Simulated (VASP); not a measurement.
# TlCuS2 (P-4m2) in VASP: further runs

The runs below take TlCuS2 through single point, relaxation of cell and atoms, with PBE, r2SCAN.

Everything below comes from runs of VASP 6.6.1. Logs are shortened: lines on timing, memory, paths and dates and some standing lists are left out, and cuts for length are marked.

**1. The crystal as given**

Symmetry: P-4m2, No. 115, tetragonal system. Conventional cell: a = 4.038 Å, b = 4.038 Å, c = 5.664 Å, α = 90.00°, β = 90.00°, γ = 90.00°. Cu (site symmetry -4m2) is surrounded by 4 S at 2.33 Å. S (site symmetry 2mm) has 2 Cu at 2.33 Å and 2 Tl at 2.62 Å as nearest neighbours. Around Tl (site symmetry -4m2) lie 4 S at 2.62 Å.

The cell was built by a generator and needn't be a form met in nature.

**2. Single point, PBE**

INCAR

```
PREC = Accurate ; ENCUT = 520
EDIFF = 1E-6 ; ISMEAR = -1
SIGMA = 0.02 ; LREAL = F
LASPH = T ; NELM = 100
ALGO = Normal ; ISIF = 2
LWAVE = F ; LCHARG = F
GGA = PE ; NBANDS = 26
```

KPOINTS

```
regular mesh
0
Gamma
  6 6 4
```

POSCAR

```
TlCuS2
1.0
    4.0378502265      0.0000000000      0.0000000000
    0.0000000000      4.0378502265      0.0000000000
    0.0000000000      0.0000000000      5.6641667898
Cu S Tl
1 2 1
Direct
    0.0000000000      0.0000000000      0.0000000000
    0.0000000000      0.5000000000      0.2038422185
    0.5000000000      0.0000000000      0.7961577815
    0.5000000000      0.5000000000      0.5000000000
```

Potentials or basis: VASP PAW PBE potentials, release 64 (Cu, S, Tl_d).

Started as:

```sh
$ cat potpaw_PBE.64/Cu/POTCAR potpaw_PBE.64/S/POTCAR potpaw_PBE.64/Tl_d/POTCAR > POTCAR
$ mpirun -np 1 vasp_std > vasp.out
```

OUTCAR:

```text
PREC = Accurate
   ENCUT = 520
   EDIFF = 1E-6
   ISMEAR = -1
   LREAL = F
   LASPH = T
   NELM = 100
   ISIF = 2
   GGA = PE

 ion  position               nearest neighbor table
   1  0.000  0.000  0.000-   2 2.33   3 2.33   2 2.33   3 2.33
   2  0.000  0.500  0.204-   1 2.33   1 2.33   4 2.62   4 2.62
   3  0.500  0.000  0.796-   1 2.33   1 2.33   4 2.62   4 2.62
   4  0.500  0.500  0.500-   2 2.62   3 2.62   3 2.62   2 2.62

  LATTYP: Found a simple tetragonal cell.
 ALAT       =     4.0378502265
 C/A-ratio  =     1.4027679265

  Lattice vectors:

 A1 = (   4.0378502265,   0.0000000000,   0.0000000000)
 A2 = (   0.0000000000,   4.0378502265,   0.0000000000)
 A3 = (   0.0000000000,   0.0000000000,   5.6641667898)

Analysis of symmetry for initial positions (statically):
=====================================================================
 Subroutine PRICEL returns:
 Original cell was already a primitive cell.

 Routine SETGRP: Setting up the symmetry group for a
 simple tetragonal supercell.

 Subroutine GETGRP returns: Found  8 space group operations
 (whereof  8 operations were pure point group operations)
 out of a pool of 16 trial point group operations.

The static configuration has the point symmetry D_2d.

Analysis of symmetry for dynamics (positions and initial velocities):
=====================================================================
 Subroutine PRICEL returns:
 Original cell was already a primitive cell.

 Routine SETGRP: Setting up the symmetry group for a
 simple tetragonal supercell.

 Subroutine GETGRP returns: Found  8 space group operations
 (whereof  8 operations were pure point group operations)
 out of a pool of 16 trial point group operations.

The dynamic configuration has the point symmetry D_2d.

 Subroutine INISYM returns: Found  8 space group operations
 (whereof  8 operations are pure point group operations),
 and found     1 'primitive' translations

----------------------------------------------------------------------------------------

                                     Primitive cell

  volume of cell :      92.3499

  direct lattice vectors                    reciprocal lattice vectors
     4.037850226  0.000000000  0.000000000     0.247656536  0.000000000  0.000000000
     0.000000000  4.037850226  0.000000000     0.000000000  0.247656536  0.000000000
     0.000000000  0.000000000  5.664166790     0.000000000  0.000000000  0.176548473

  length of vectors
     4.037850226  4.037850226  5.664166790     0.247656536  0.247656536  0.176548473

  position of ions in fractional coordinates (direct lattice)
     0.000000000  0.000000000  0.000000000
     0.000000000  0.500000000  0.203842219
     0.500000000  0.000000000  0.796157781
     0.500000000  0.500000000  0.500000000

  ion indices of the primitive-cell ions
   primitive index   ion index
                 1           1
                 2           2
                 3           3
                 4           4

----------------------------------------------------------------------------------------

 KPOINTS: regular mesh

Automatic generation of k-mesh.
 Grid dimensions read from file:
 generate k-points for:    6    6    4

 Generating k-lattice:

  Cartesian coordinates                     Fractional coordinates (reciprocal lattice)
     0.041276089  0.000000000  0.000000000     0.166666667  0.000000000  0.000000000
     0.000000000  0.041276089  0.000000000     0.000000000  0.166666667  0.000000000
     0.000000000  0.000000000  0.044137118     0.000000000  0.000000000  0.250000000

  Length of vectors
     0.041276089  0.041276089  0.044137118

  Shift w.r.t. Gamma in fractional coordinates (k-lattice)
     0.000000000  0.000000000  0.000000000

 Subroutine IBZKPT returns following result:
 ===========================================

 Found     30 irreducible k-points:

 Following reciprocal coordinates:
            Coordinates               Weight
  0.000000  0.000000  0.000000      1.000000
  0.166667  0.000000  0.000000      4.000000
  0.333333  0.000000  0.000000      4.000000
  0.500000  0.000000  0.000000      2.000000
  0.166667  0.166667  0.000000      4.000000
  0.333333  0.166667  0.000000      8.000000
[... 16 lines left out ...]
  0.333333  0.000000  0.500000      4.000000
  0.500000  0.000000  0.500000      2.000000
 [... further k-points ...]
   k-points           NKPTS =     30   k-points in BZ     NKDIM =     30   number of bands    NBANDS=     26
   number of dos      NEDOS =    301   number of ions     NIONS =      4
   total plane-waves  NPLWV =  37800
   dimension x,y,z NGX =    30 NGY =   30 NGZ =   42
   dimension x,y,z NGXF=    60 NGYF=   60 NGZF=   84
   ions per type =               1   2   1
   NGX,Y,Z   is equivalent  to a cutoff of  12.35, 12.35, 12.33 a.u.
   NGXF,Y,Z  is equivalent  to a cutoff of  24.70, 24.70, 24.65 a.u.
 SYSTEM =  unknown system
   PREC   = accura    normal or accurate (medium, high low for compatibility)
   ISTART =      0    job   : 0-new  1-cont  2-samecut
   ICHARG =      2    charge: 1-file 2-atom 10-const
   ISPIN  =      1    spin polarized calculation?
   LNONCOLLINEAR =      F non collinear calculations
   LSORBIT =      F    spin-orbit coupling
   LASPH  =      T    aspherical Exc in radial PAW
   ENCUT  =  520.0 eV  38.22 Ry    6.18 a.u.   7.51  7.51 10.53*2*pi/ulx,y,z
   NELM   =    100;   NELMIN=  2; NELMDL= -5     # of ELM steps
   EDIFF  = 0.1E-05   stopping-criterion for ELM
   LREAL  =      F    real-space projection
   EDIFFG = 0.1E-04   stopping-criterion for IOM
   NSW    =      0    number of steps for IOM
   IBRION =     -1    ionic relax: 0-MD 1-quasi-New 2-CG
   NFREE  =      0    steps in history (QN), initial steepest desc. (CG)
   ISIF   =      2    stress and relaxation
   ISYM   =      2    0-nonsym 1-usesym 2-fastsym
   POTIM  = 0.5000    time-step for ionic-motion
   TEBEG  =    0.0;   TEEND  =   0.0 temperature during run
   PSTRESS=    0.0 pullay stress
   NELECT =      36.0000    total number of electrons
   NUPDOWN=      -1.0000    fix difference up-down
   EMIN   =  10.00;   EMAX   =-10.00  energy-range for DOS
   EFERMI =   0.00;   METHOD = LEGACY
   ISMEAR =    -1;   SIGMA  =   0.02  broadening in eV -4-tet -1-fermi 0-gaus
   EFERMI_NEDOS =   21; number of points for ismear=-14 and -15
   IALGO  =     38    algorithm
   IMIX   =      4    mixing-type and parameters
     AMIX     =   0.40;   BMIX     =  1.00
     AMIX_MAG =   1.60;   BMIX_MAG =  1.00
  volume/ion in A,a.u.               =      23.09       155.80
  Fermi-wavevector in a.u.,A,eV,Ry     =   1.195905  2.259934 19.458915  1.430190
  Thomas-Fermi vector in A             =   2.331859
   LORBIT       =      0    0 simple, 1 ext, 2 COOP (PROOUT), +10 PAW based schemes
   GGA     = PE    functional components
   LHFCALC =     F    Hartree Fock is set to
   AEXX    =    0.0000 exact exchange contribution
   IVDW    =     0    specifies the selected vdW correction
   LEPSILON=     F    determine dielectric tensor
   LRPA    =     F    only Hartree local field effects (RPA)
 non-spin polarized calculation
  energy-cutoff  :      520.00
  volume of cell :       92.35
 maximum number of plane-waves:      2526
   NGX = 15   NGY = 15   NGZ = 21

 number of electron      35.9999998 magnetization

 Free energy of the ion-electron system (eV)
  ---------------------------------------------------
  ext. energy  EPLUGINS =         0.00000000
  ---------------------------------------------------
  free energy    TOTEN  =       -15.07838374 eV

  energy without entropy =      -15.07758249  energy(sigma->0) =      -15.07798312

 E-fermi :   4.3740     XC(G=0):  -9.3840

 val. band max:        4.3373101717   @ k =   0.1667   0.0000   0.0000
 cond. band min:       4.3851826916   @ k =   0.0000   0.0000   0.0000
 fundamental gap:      0.0478725200
 Fermi energy:         4.3740033678

 k-point     1 :       0.0000    0.0000    0.0000
  band No.  band energies     occupation
      1      -9.4008      2.00000
      2      -8.6557      2.00000
      3      -7.1168      2.00000
      4      -7.1168      2.00000
      5      -7.0148      2.00000
      6      -6.9109      2.00000
[... 18 lines left out ...]
     25      12.7233      0.00000
     26      14.1178      0.00000

 k-point     2 :       0.1667    0.0000    0.0000
  band No.  band energies     occupation
      1      -9.3097      2.00000
      2      -8.6727      2.00000
      3      -7.1146      2.00000
      4      -7.1139      2.00000
      5      -6.9774      2.00000
      6      -6.9249      2.00000
[... 18 lines left out ...]
     25      12.5711      0.00000
     26      13.5005      0.00000

 k-point     3 :       0.3333    0.0000    0.0000
  band No.  band energies     occupation
      1      -9.0957      2.00000
      2      -8.7354      2.00000
      3      -7.1080      2.00000
      4      -7.0874      2.00000
      5      -6.9526      2.00000
      6      -6.8566      2.00000
[... 18 lines left out ...]
     25      12.2337      0.00000
     26      12.4146      0.00000

 k-point     4 :       0.5000    0.0000    0.0000
  band No.  band energies     occupation
      1      -8.9218      2.00000
      2      -8.8315      2.00000
      3      -7.1049      2.00000
      4      -7.0688      2.00000
      5      -6.9664      2.00000
      6      -6.7273      2.00000
[... 18 lines left out ...]
     25      11.6083      0.00000
     26      11.6530      0.00000
[... 496 lines left out ...]
      1      -9.1256      2.00000
      2      -8.7824      2.00000
      3      -7.1183      2.00000
      4      -7.0898      2.00000
      5      -6.9754      2.00000
      6      -6.9247      2.00000
[... 18 lines left out ...]
     25      11.4187      0.00000
     26      12.2517      0.00000

 k-point    23 :       0.3333    0.0000    0.5000
  band No.  band energies     occupation
      1      -9.0150      2.00000
      2      -8.7823      2.00000
      3      -7.1121      2.00000
      4      -7.0503      2.00000
      5      -6.9523      2.00000
      6      -6.8346      2.00000
[... 18 lines left out ...]
     25      11.4403      0.00000
     26      12.0437      0.00000

 k-point    24 :       0.5000    0.0000    0.5000
  band No.  band energies     occupation
      1      -8.9468      2.00000
      2      -8.7993      2.00000
      3      -7.1089      2.00000
      4      -7.0395      2.00000
      5      -6.9661      2.00000
      6      -6.7426      2.00000
[... 18 lines left out ...]
     25      12.1563      0.00000
     26      12.1882      0.00000

 [... further k-points ...]
[... 5 lines left out ...]
  --------------------------------------------------------------------------------------
  -------------------------------------------------------------------------------------
  Total        0.0389586      0.0389586     -0.0030908      0.0000000      0.0000000      0.0000000
  in kB        0.6758924      0.6758924     -0.0536220      0.0000000      0.0000000      0.0000000
  external PRESSURE =       0.4327209 kB  Pullay stress =       0.0000000 kB

 VOLUME and BASIS-vectors are now :
 -----------------------------------------------------------------------------
  energy-cutoff  :      520.00
  volume of cell :       92.35
      direct lattice vectors                 reciprocal lattice vectors
     4.037850226  0.000000000  0.000000000     0.247656536  0.000000000  0.000000000
     0.000000000  4.037850226  0.000000000     0.000000000  0.247656536  0.000000000
     0.000000000  0.000000000  5.664166790     0.000000000  0.000000000  0.176548473

 POSITION                                       TOTAL-FORCE (eV/Angst)
 -----------------------------------------------------------------------------------
      0.00000      0.00000      0.00000        -0.000000     -0.000000      0.000000
      0.00000      2.01893      1.15460        -0.000000     -0.000000      0.031563
      2.01893      0.00000      4.50957        -0.000000      0.000000     -0.031563
      2.01893      2.01893      2.83208         0.000000     -0.000000      0.000000
 -----------------------------------------------------------------------------------
    total drift:                                0.000000      0.000000      0.000000

  FREE ENERGIE OF THE ION-ELECTRON SYSTEM (eV)
  ---------------------------------------------------
  free  energy   TOTEN  =       -15.0783837442 eV

  energy  without entropy=      -15.0775824909  energy(sigma->0) =      -15.07798312
```

Run time: 82 s. Hardware: 1 thread of Intel Xeon Platinum 8259CL at 2.50GHz (Skylake/Cascade Lake), shared host; peak memory 0.23 GiB.

What came out:

```
Free energy            : -15.0784 eV
Pressure               : 0.0 GPa
Largest force          : 0.032 eV/Å
Band gap on the k mesh : none (metal or under the smearing width)
```

Forces in eV/Å, atoms in the order of the input:
```
Cu   0.000  0.000  0.000
S    0.000  0.000  0.032
S    0.000  0.000 -0.032
Tl   0.000  0.000  0.000
```

Caveat: the run has no spin polarisation.

**3. Relaxation of cell and atoms, PBE**

This run uses another cell than the first one, of 20.27 Å³/atom, 0.878 times its volume.

INCAR

```
  PREC = Accurate
  ENCUT = 600
  EDIFF = 1E-7
  ISMEAR = -1
  SIGMA = 0.02
  LREAL = False
  LASPH = True
  NELM = 100
  ALGO = Normal
  ISIF = 3
  LWAVE = False
  LCHARG = False
  GGA = PE
  IBRION = 2
  NSW = 80
  EDIFFG = -0.005
```

KPOINTS

```
Automatic mesh
0
Gamma
  6 6 4
```

POSCAR

```
TlCuS2
1.0
    3.8558234538      0.0000000000      0.0000000000
    0.0000000000      3.8558234538      0.0000000000
    0.0000000000      0.0000000000      5.4529578224
Cu S Tl
1 2 1
Direct
    0.0000000000      0.0000000000      0.0000000000
    0.0000000000      0.5000000000      0.2500000000
    0.5000000000      0.0000000000      0.7500000000
    0.5000000000      0.5000000000      0.5000000000
```

Potentials or basis: VASP PAW PBE potentials, release 64 (Cu, S, Tl_d).

Started as:

```sh
$ cat potpaw_PBE.64/Cu/POTCAR potpaw_PBE.64/S/POTCAR potpaw_PBE.64/Tl_d/POTCAR > POTCAR
$ mpirun -np 1 vasp_std > vasp.out
```

Wall time 11 min (1 thread of Intel Xeon Platinum 8259CL at 2.50GHz (Skylake/Cascade Lake), shared host); peak memory 0.28 GiB.

It converged, with:

- Free energy: -15.0767 eV
- Relaxed volume: 23.10 Å³/atom
- Relaxed cell: a = 4.041 Å, b = 4.041 Å, c = 5.658 Å, α = 90.00°, β = 90.00°, γ = 90.00°
- Space group after relaxing (to 0.05 Å): P-4m2 (No. 115)
- Energy gained by relaxing: 270.0 meV/atom
- Ionic steps: 15
- Pressure after relaxing: 0.0 GPa
- Band gap on the k mesh: none (metal or under the smearing width)

Forces on the atoms (eV/Å):
```
Cu   0.000  0.000  0.000
S    0.000  0.000  0.003
S    0.000  0.000 -0.003
Tl   0.000  0.000  0.000
```

The path:
| step | energy change (eV) | largest force (eV/Å) | pressure (GPa) | volume (Å³) |
| --- | --- | --- | --- | --- |
| 1 | 0.0000 | 3.1495 | 14.33 | 81.07 |
| 2 | -0.8200 | 0.5067 | -4.77 | 104.26 |
| 3 | -0.9093 | 0.9240 | -1.87 | 97.26 |
| 4 | -1.0101 | 0.6525 | -0.98 | 94.75 |
| 5 | -1.0719 | 0.0766 | 1.15 | 90.67 |
| 6 | -1.0726 | 0.1474 | 0.84 | 91.11 |
| 7 | -1.0787 | 0.0057 | -0.14 | 92.64 |
| 8 | -1.0787 | 0.0150 | -0.08 | 92.53 |
| 9 | -1.0792 | 0.0046 | -0.02 | 92.46 |
| 10 | -1.0796 | 0.0125 | 0.02 | 92.34 |
| 11 | -1.0793 | 0.0471 | 0.18 | 92.10 |
| 12 | -1.0797 | 0.0228 | 0.10 | 92.27 |
| 13 | -1.0798 | 0.0133 | -0.10 | 92.56 |
| 14 | -1.0798 | 0.0168 | -0.04 | 92.45 |
| 15 | -1.0798 | 0.0029 | 0.00 | 92.39 |

Final structure:
```
Cu S Tl
1.0
     4.04079    0.00000    0.00000
     0.00000    4.04079    0.00000
     0.00000    0.00000    5.65832
Cu S Tl
1 2 1
Direct
  0.00000 0.00000 0.00000
  0.00000 0.50000 0.20442
  0.50000 0.00000 0.79558
  0.50000 0.50000 0.50000
```

Levels at points of the mesh, in eV from the Fermi level:
```
           k point  band 16  band 17  band 18  band 19  band 20  band 21
(0.00, 0.00, 0.00)    -0.65     0.01     0.04     0.04     2.81     3.48
(0.50, 0.00, 0.00)    -1.17    -1.10    -0.51     1.24     4.19     4.32
(0.50, 0.50, 0.00)    -1.88    -1.88    -1.15     0.84     2.43     2.43
(0.00, 0.00, 0.50)    -1.52    -0.45    -0.45     1.44     2.83     4.01
(0.50, 0.00, 0.50)    -1.24    -0.49    -0.28    -0.20     2.69     5.21
(0.50, 0.50, 0.50)    -1.89    -1.46    -1.34     1.71     4.25     4.25
```

Caveat: the run has no spin polarisation. The run has no spin-orbit coupling, so splittings on Tl are missing.

(Part 1 of 2 ends here.)
